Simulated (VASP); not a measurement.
The system is Cu2Mo.

```xyz
12
Lattice="6.2422 -0.0481 -0.0274 -0.0241 3.2198 -0.0311 -0.0350 -0.0794 7.9647" Properties=species:S:1:pos:R:3 pbc="T T T"
Cu    6.1321    1.5655    4.5563
Cu    3.1711    1.5424    4.5974
Cu    1.4403    3.1061    3.2555
Cu    4.6235   -0.0553    3.3966
Cu    6.1760    1.5883    2.1221
Cu    3.1670    1.5694    2.1111
Cu    1.5149    3.1363    5.7092
Cu    4.6847    3.0507    5.7828
Mo   -0.0416    1.4183    7.2827
Mo    3.1012    1.4939    7.3726
Mo    1.5244    3.1756    0.6396
Mo    4.5846   -0.0319    0.5424
```

The cell was built by a generator and needn't be a form met in nature.

| Quantity | Value |
| --- | --- |
| Program | VASP 6.6.1 |
| Task | relaxation of cell and atoms |
| Functional | PBE |
| Potentials or basis | VASP PAW PBE potentials, release 64 (Cu, Mo_sv) |
| Cutoff | 520 eV |
| k mesh | 4 × 7 × 3 |
| Occupations | gaussian, width 0.15 eV |
| Spin | no spin polarisation |

At the start: pressure 7.4 GPa; volume 13.34 Å³/atom.

Problem. Where does the relaxation end?

Solution. Over 34 steps the energy falls by 52.5 meV/atom and the volume is 13.71 Å³/atom (+2.8 %); space group P2_1/m (No. 11, to 0.05 Å).

The path:
```csv
step,energy change (eV),largest force (eV/Å),pressure (GPa),volume (Å³)
1,0.0000,2.2694,7.40,160.05
2,-0.1255,0.9889,-9.45,174.72
3,-0.3832,0.6417,-2.77,167.68
4,-0.5165,0.4716,0.08,164.70
5,-0.5242,0.5327,0.86,163.93
6,-0.5711,0.3122,0.11,164.68
7,-0.5852,0.2114,-0.52,165.36
8,-0.5976,0.1720,0.34,164.37
9,-0.5981,0.1642,0.56,164.16
10,-0.6061,0.1027,0.01,164.81
11,-0.6062,0.1154,-0.23,164.90
12,-0.6096,0.0987,-0.06,164.61
13,-0.6103,0.1212,0.25,164.40
14,-0.6133,0.1154,0.04,164.61
15,-0.6151,0.1343,-0.20,164.83
16,-0.6145,0.2020,-0.53,165.27
17,-0.6156,0.1610,-0.31,164.99
18,-0.6190,0.1412,-0.02,164.76
19,-0.6207,0.1230,0.22,164.55
20,-0.6186,0.1788,0.57,164.14
21,-0.6210,0.1200,0.40,164.47
22,-0.6235,0.0927,-0.26,164.92
23,-0.6235,0.0954,-0.18,164.91
24,-0.6253,0.0754,-0.11,164.70
25,-0.6267,0.0666,0.43,164.26
26,-0.6277,0.0606,0.26,164.48
27,-0.6279,0.0857,-0.03,164.80
28,-0.6286,0.0415,-0.07,164.84
29,-0.6289,0.0364,0.03,164.88
30,-0.6287,0.0915,-0.25,164.95
31,-0.6289,0.0474,-0.12,164.90
32,-0.6295,0.0331,-0.02,164.74
33,-0.6296,0.0317,-0.11,164.68
34,-0.6297,0.0271,0.13,164.55
```

Final structure:
```
Cu Mo
1.0
     6.31282   -0.00021   -0.07962
     0.00040    3.17917   -0.00069
    -0.10174   -0.00474    8.20038
Cu Mo
8 4
Cartesian
  -0.0517 1.5696 4.7427
  3.1035 1.5697 4.7037
  1.5101 3.1605 3.4338
  4.6658 3.1625 3.3904
  6.2344 1.5722 2.1421
  3.0710 1.5728 2.1820
  1.5407 3.1603 5.9545
  4.6932 3.1591 5.9127
  0.0082 1.5705 7.5140
  3.1679 1.5710 7.4767
  1.4466 3.1635 0.6575
  4.6041 3.1630 0.6228
```

Run time: the PBE cell relaxation behind this (12 atoms in its input) took 24 min of wall time on 4 MPI ranks of Intel Xeon Platinum 8488C (Sapphire Rapids). Command: `mpirun -np 4 vasp_std > vasp.out`. The host was shared, so the time is rough.
